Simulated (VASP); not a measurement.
# CrB (R-3m) in VASP: single point with PBE

Aim: the single point of CrB with PBE.

Everything below comes from runs of VASP 6.6.1. Logs are shortened: lines on timing, memory, paths and dates and some standing lists are left out, and cuts for length are marked.

## Step 1: The cell of the first run

Symmetry: R-3m, No. 166, trigonal system. Conventional cell: a = 3.909 Å, b = 3.909 Å, c = 4.512 Å, α = 90.00°, β = 90.00°, γ = 120.00°. Cr (site symmetry -3m) has 8 B at 2.26 to 2.38 Å and 6 Cr at 2.71 Å within 3.0 Å. B (site symmetry -3m) has 8 Cr at 2.26 to 2.38 Å and 6 B at 2.71 Å within 3.0 Å.

The cell was generated, and may not be a known phase.

## Step 2: Single point, PBE, collinear spin, ferromagnetic start

The input, INCAR:

```
PREC = Accurate
ENCUT = 500
EDIFF = 1E-6
ISMEAR = 0
SIGMA = 0.1
LREAL = False
LASPH = True
NELM = 200
ALGO = Normal
ISIF = 2
LWAVE = False
LCHARG = False
ISPIN = 2
MAGMOM = 3 0
LORBIT = 11
LMAXMIX = 4
GGA = PE
NBANDS = 18
GGA_COMPAT = False
```

The input, KPOINTS:

```
regular mesh
0
Gamma
  6 6 6
```

The input, POSCAR:

```
CrB
1.0
    1.9546286300      1.1285053600      1.5041021000
   -1.9546286300      1.1285053600      1.5041021000
    0.0000000000     -2.2570107300      1.5041021000
Cr B
1 1
Direct
    0.0000000000      0.0000000000      0.0000000000
    0.5000000000      0.5000000000      0.5000000000
```

Potentials or basis: VASP PAW PBE potentials, release 64 (Cr_pv, B).

Launch:

```console
cat potpaw_PBE.64/Cr_pv/POTCAR potpaw_PBE.64/B/POTCAR > POTCAR
mpirun -np 1 vasp_std > vasp.out
```

OUTCAR:

```text
PREC = Accurate
   ENCUT = 500
   EDIFF = 1E-6
   ISMEAR = 0
   LREAL = False
   LASPH = True
   NELM = 200
   ISIF = 2
   ISPIN = 2
   LORBIT = 11
   GGA = PE

 ion  position               nearest neighbor table
   1  0.000  0.000  0.000-   2 2.26   2 2.26   2 2.38   2 2.38   2 2.38   2 2.38   2 2.38   2 2.38

   2  0.500  0.500  0.500-   1 2.26   1 2.26   1 2.38   1 2.38   1 2.38   1 2.38   1 2.38   1 2.38

  LATTYP: Found a trigonal (rhomboedric) cell.
 ALAT       =     2.7122722139
 COS(alpha) =    -0.0387043640

  Lattice vectors:

 A1 = (   1.9546286300,   1.1285053600,   1.5041021000)
 A2 = (  -1.9546286300,   1.1285053600,   1.5041021000)
 A3 = (   0.0000000000,  -2.2570107300,   1.5041021000)

Analysis of symmetry for initial positions (statically):
=====================================================================
 Subroutine PRICEL returns:
 Original cell was already a primitive cell.

 Routine SETGRP: Setting up the symmetry group for a
 trigonal (rhombohedral) supercell.

 Subroutine GETGRP returns: Found 12 space group operations
 (whereof 12 operations were pure point group operations)
 out of a pool of 12 trial point group operations.

The static configuration has the point symmetry D_3d.

Analysis of symmetry for dynamics (positions and initial velocities):
=====================================================================
 Subroutine PRICEL returns:
 Original cell was already a primitive cell.

 Routine SETGRP: Setting up the symmetry group for a
 trigonal (rhombohedral) supercell.

 Subroutine GETGRP returns: Found 12 space group operations
 (whereof 12 operations were pure point group operations)
 out of a pool of 12 trial point group operations.

The dynamic configuration has the point symmetry D_3d.

Analysis of structural, dynamic, and magnetic symmetry:
=====================================================================
 Subroutine PRICEL returns:
 Original cell was already a primitive cell.

 Routine SETGRP: Setting up the symmetry group for a
 trigonal (rhombohedral) supercell.

 Subroutine GETGRP returns: Found 12 space group operations
 (whereof 12 operations were pure point group operations)
 out of a pool of 12 trial point group operations.

The overall configuration has the point symmetry D_3d.

 Subroutine INISYM returns: Found 12 space group operations
 (whereof 12 operations are pure point group operations),
 and found     1 'primitive' translations

----------------------------------------------------------------------------------------

[... 111 lines left out ...]
     AMIX     =   0.40;   BMIX     =  1.00
     AMIX_MAG =   1.60;   BMIX_MAG =  1.00
  volume/ion in A,a.u.               =       9.95        67.17
  Fermi-wavevector in a.u.,A,eV,Ry     =   1.489726  2.815174 30.195191  2.219284
  Thomas-Fermi vector in A             =   2.602598
   LORBIT       =     11    0 simple, 1 ext, 2 COOP (PROOUT), +10 PAW based schemes
   GGA     = PE    functional components
   LHFCALC =     F    Hartree Fock is set to
   AEXX    =    0.0000 exact exchange contribution
   IVDW    =     0    specifies the selected vdW correction
   LEPSILON=     F    determine dielectric tensor
   LRPA    =     F    only Hartree local field effects (RPA)
 spin polarized calculation
 Gauss-broadening in eV      SIGMA  =   0.10
  energy-cutoff  :      500.00
  volume of cell :       19.91
 maximum number of plane-waves:       516
   NGX =  9   NGY =  9   NGZ =  9

 number of electron      14.9999982 magnetization      -0.0062556

 number of electron      14.9999982 magnetization       0.0007273

 Free energy of the ion-electron system (eV)
  ---------------------------------------------------
  ext. energy  EPLUGINS =         0.00000000
  ---------------------------------------------------
  free energy    TOTEN  =       -15.63833997 eV

  energy without entropy =      -15.63038374  energy(sigma->0) =      -15.63436185

 E-fermi :   8.8181     XC(G=0): -12.7707

 val. band max:        8.7978754211   @ k =   0.5000   0.5000   0.0000
 cond. band min:       8.8302965501   @ k =   0.5000   0.5000   0.0000
 fundamental gap:      0.0324211290
 Fermi energy:         8.8181163077

 spin component 1

 k-point     1 :       0.0000    0.0000    0.0000
  band No.  band energies     occupation
      1     -34.1404      1.00000
      2     -34.1404      1.00000
      3     -34.1050      1.00000
      4      -2.7113      1.00000
      5       6.4259      1.00000
      6       6.4259      1.00000
[... 493 lines left out ...]
     17      28.5827      0.00000
     18      31.3993      0.00000

 [... further k-points ...]

 spin component 2

 k-point     1 :       0.0000    0.0000    0.0000
  band No.  band energies     occupation
      1     -34.1394      1.00000
      2     -34.1394      1.00000
      3     -34.1047      1.00000
      4      -2.7112      1.00000
      5       6.4264      1.00000
      6       6.4264      1.00000
[... 493 lines left out ...]
     17      28.5827      0.00000
     18      31.3997      0.00000

 [... further k-points ...]
[... 5 lines left out ...]
  --------------------------------------------------------------------------------------
  -------------------------------------------------------------------------------------
  Total       -4.3931756     -4.3931756     -3.2210125      0.0000000      0.0000000      0.0000000
  in kB     -353.5840727   -353.5840712   -259.2427008      0.0000000      0.0000006      0.0000000
  external PRESSURE =    -322.1369482 kB  Pullay stress =       0.0000000 kB

 VOLUME and BASIS-vectors are now :
 -----------------------------------------------------------------------------
  energy-cutoff  :      500.00
  volume of cell :       19.91
      direct lattice vectors                 reciprocal lattice vectors
     1.954628630  1.128505360  1.504102100     0.255803068  0.147687970  0.221616161
    -1.954628630  1.128505360  1.504102100    -0.255803068  0.147687970  0.221616161
     0.000000000 -2.257010730  1.504102100     0.000000000 -0.295375941  0.221616160

 POSITION                                       TOTAL-FORCE (eV/Angst)
 -----------------------------------------------------------------------------------
      0.00000      0.00000      0.00000         0.000000      0.000000     -0.000000
      0.00000     -0.00000      2.25615         0.000000     -0.000000      0.000000
 -----------------------------------------------------------------------------------
    total drift:                               -0.000000      0.000000      0.000000

  FREE ENERGIE OF THE ION-ELECTRON SYSTEM (eV)
  ---------------------------------------------------
  free  energy   TOTEN  =       -15.6383399707 eV

  energy  without entropy=      -15.6303837382  energy(sigma->0) =      -15.63436185

 total charge

# of ion       s       p       d       tot
------------------------------------------
    1        0.324   6.319   4.244  10.887
    2        0.655   0.997   0.000   1.651
--------------------------------------------------
tot          0.978   7.316   4.244  12.538

 magnetization (x)

# of ion       s       p       d       tot
------------------------------------------
    1        0.000   0.000   0.000   0.000
    2       -0.000  -0.000   0.000  -0.000
--------------------------------------------------
tot         -0.000  -0.000   0.000   0.000
```

OSZICAR:

```text
N       E                     dE             d eps       ncg     rms          rms(c)
DAV:   1     0.101813334527E+03    0.10181E+03   -0.77611E+03  2328   0.888E+02
DAV:   2    -0.156841955037E+02   -0.11750E+03   -0.11024E+03  2364   0.256E+02
DAV:   3    -0.186524433722E+02   -0.29682E+01   -0.29176E+01  2634   0.444E+01
[... 11 lines left out ...]
DAV:  15    -0.156383126781E+02   -0.20348E-03   -0.16610E-04  2392   0.154E-01    0.305E-02
DAV:  16    -0.156383331331E+02   -0.20455E-04   -0.22270E-05  2462   0.395E-02    0.166E-02
DAV:  17    -0.156383373645E+02   -0.42315E-05   -0.33570E-06  2368   0.147E-02    0.108E-02
DAV:  18    -0.156383395383E+02   -0.21738E-05   -0.31555E-06  2288   0.208E-02    0.418E-03
DAV:  19    -0.156383399707E+02   -0.43238E-06   -0.54151E-07  1184   0.663E-03
   1 F= -.15638340E+02 E0= -.15634362E+02  d E =-.795623E-02  mag=     0.0003
```

stdout:

```text
POSCAR found type information on POSCAR CrB
 POSCAR found :  2 types and       2 ions
 scaLAPACK will be used
 LDA part: xc-table for (Slater+PW92), standard interpolation
 POSCAR, INCAR and KPOINTS ok, starting setup
 FFT: planning ... GRIDC
 FFT: planning ... GRID_SOFT
 FFT: planning ... GRID
 WAVECAR not read
 entering main loop
```

Run time: 25 s. Hardware: 1 thread of Intel Xeon (Emerald Rapids), shared host; peak memory 0.14 GiB.

What came out:

| Item | Value |
| --- | --- |
| Free energy | -15.6383 eV |
| Pressure | -32.2 GPa |
| Net moment | 0.00 μB per cell |
| Valence electrons inside the program's atomic spheres | Cr 10.89; B 1.65 |

Stress tensor (GPa, compression positive):
```
-35.36   0.00   0.00
  0.00 -35.36   0.00
  0.00   0.00 -25.92
```

Caveat: the k points lie up to 0.39 Å⁻¹ apart; the moments typed at the start vanished in this run.
